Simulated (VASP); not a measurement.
Input of a VASP 6.6.1 run:

Contents of INCAR:

```
SYSTEM = GaBPN
PREC = Accurate
ENCUT = 520
EDIFF = 1E-6
ISMEAR = 0
SIGMA = 0.05
LREAL = .FALSE.
LASPH = .TRUE.
NELM = 80
ALGO = Normal
ISIF = 2
LWAVE = .FALSE.
LCHARG = .TRUE.
GGA = PE
LVHAR = .TRUE.
KPAR = 8
```

KPOINTS

```
Automatic mesh
0
G
  7 5 2
  0 0 0
```

The input POSCAR:

```
GaBPN
1.0
    3.1958207093      0.0000000000      0.0000000000
    0.0000000000      4.5195729900      0.0000000000
    0.0000000000      0.0000000000     12.7834133984
B P Ga N
4 4 4 4
Direct
    0.0000000000      0.0000000000      0.0000000000
    0.5000000000      0.5000000000      0.1257649401
    0.0000000000      0.0000000000      0.2515298802
    0.5000000000      0.5000000000      0.3772948202
    0.0000000000      0.2500000000      0.1257649401
    0.5000000000      0.7500000000      0.0000000000
    0.0000000000      0.2500000000      0.3772948202
    0.5000000000      0.7500000000      0.2515298802
    0.0000000000      0.0000000000      0.5030597603
    0.5000000000      0.5000000000      0.6272948202
    0.0000000000      0.0000000000      0.7515298802
    0.5000000000      0.5000000000      0.8757649401
    0.0000000000      0.2500000000      0.6272948202
    0.5000000000      0.7500000000      0.5030597603
    0.0000000000      0.2500000000      0.8757649401
    0.5000000000      0.7500000000      0.7515298802
```

Potentials or basis: VASP PAW PBE potentials, release 64 (B, P, Ga_d, N).

Run with:

```sh
$ cat potpaw_PBE.64/B/POTCAR potpaw_PBE.64/P/POTCAR potpaw_PBE.64/Ga_d/POTCAR potpaw_PBE.64/N/POTCAR > POTCAR
$ mpirun -np 8 vasp_std > vasp.out
```

Q: Predict the largest force.

A: 7.621 eV/Å.

Q: Predict the pressure.

A: 9.5 GPa.

Q: What does it give for the band gap on the k mesh?

A: 1.73 eV, indirect (least direct gap 1.95 eV).

Forces on the atoms (eV/Å):
```
B    0.000  1.501 -1.483
B    0.000  0.024  0.252
B    0.000  0.025 -0.246
B    0.000  1.443  1.471
P    0.000  0.075 -0.276
P    0.000  4.696  6.002
P    0.000  4.377 -5.538
P    0.000  0.090  0.307
Ga   0.000 -4.133  5.116
Ga   0.000 -0.088 -0.204
Ga   0.000 -0.087  0.170
Ga   0.000 -4.447 -5.545
N    0.000 -0.085  0.283
N    0.000 -1.626 -1.637
N    0.000 -1.676  1.622
N    0.000 -0.089 -0.294
```

Expect the measured gap to be larger: semilocal functionals such as PBE lack the derivative discontinuity.

Timing: the VASP run behind this (16 atoms in its input) took 82 s of wall time on 8 MPI ranks of Intel Xeon Platinum 8488C (Sapphire Rapids). The host was shared with other jobs, which can slow a run.
